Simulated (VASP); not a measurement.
Li2MgH4:

```
Li Mg H
1.0
    -2.22811    2.22811    3.71844
     2.22811   -2.22811    3.71844
     2.22811    2.22811   -3.71844
Li Mg H
2 1 4
Direct
  0.21829 0.21829 0.00000
  0.78171 0.78171 0.00000
  0.50000 0.50000 0.00000
  0.91521 0.41521 0.50000
  0.41521 0.91521 0.50000
  0.08479 0.58479 0.50000
  0.58479 0.08479 0.50000
```

The cell was built by a generator and needn't be a form met in nature.

The cell isn't the ideal one: random cell by space group and Wyckoff sites (I4/mmm, No. 139).

| Property | Result |
| --- | --- |
| Program | VASP 6.6.1 |
| Task | relaxation of cell and atoms |
| Functional | PBE |
| Potentials or basis | VASP PAW PBE potentials, release 64 (Li_sv, Mg, H) |
| Cutoff | 600 eV |
| k mesh | 6 × 6 × 6 |
| Occupations | gaussian, width 0.1 eV |
| Spin | no spin polarisation |

At the start: pressure 2.3 GPa; volume 10.55 Å³/atom.

Q: Where does the relaxation end?

A: Over 23 steps the energy falls by 822.9 meV/atom and the volume is 8.53 Å³/atom (-19.2 %); space group I4/mmm (No. 139, to 0.05 Å).

Step by step:
```csv
step,energy change (eV),largest force (eV/Å),pressure (GPa),volume (Å³)
1,0.0000,2.6864,2.33,73.84
2,-1.5644,0.9650,-1.59,75.19
3,-3.7203,1.4420,-3.71,76.17
4,-3.4405,2.0980,8.88,69.75
5,-4.4179,1.3502,-0.66,74.94
6,-4.4354,1.0825,2.31,73.24
7,-4.4852,1.0842,1.39,73.84
8,-4.8278,0.6854,-1.28,76.28
9,-4.8307,0.6976,-1.11,76.08
10,-4.9985,0.7315,-1.37,74.58
11,-5.3618,0.3754,-1.54,69.98
12,-5.3323,0.3748,0.47,60.30
13,-5.4667,0.4520,-0.73,65.73
14,-5.4423,0.4576,-0.07,62.21
15,-5.4768,0.4691,-0.40,63.79
16,-5.5877,0.3205,-0.43,62.68
17,-5.7168,0.1177,0.00,59.43
18,-5.7173,0.0888,-0.05,59.63
19,-5.7462,0.0582,-0.10,59.79
20,-5.7591,0.0482,-0.11,59.98
21,-5.7591,0.0486,-0.11,59.98
22,-5.7596,0.0422,-0.06,59.90
23,-5.7602,0.0228,0.08,59.68
```

Final structure:
```
Li Mg H
1.0
    -1.74178    1.74178    4.91783
     1.74178   -1.74178    4.91783
     1.74178    1.74178   -4.91783
Li Mg H
2 1 4
Direct
  0.18817 0.18817 0.00000
  0.81183 0.81183 0.00000
  0.50000 0.50000 0.00000
  0.87802 0.37802 0.50000
  0.37802 0.87802 0.50000
  0.12198 0.62198 0.50000
  0.62198 0.12198 0.50000
```

Caveat: the cutoff is under 1.25 times the usual one of these potentials, so pressure, stress and relaxed cells hold a basis-set (Pulay) error; the volume moved by over 15 % at a fixed basis, so the end points are rough.

The PBE cell relaxation behind this (7 atoms in its input) took 8.1 min of wall time on one MPI rank of Intel Xeon Platinum 8488C (Sapphire Rapids). The command was `mpirun -np 1 vasp_std > vasp.out`. The host was shared, so the time is rough.
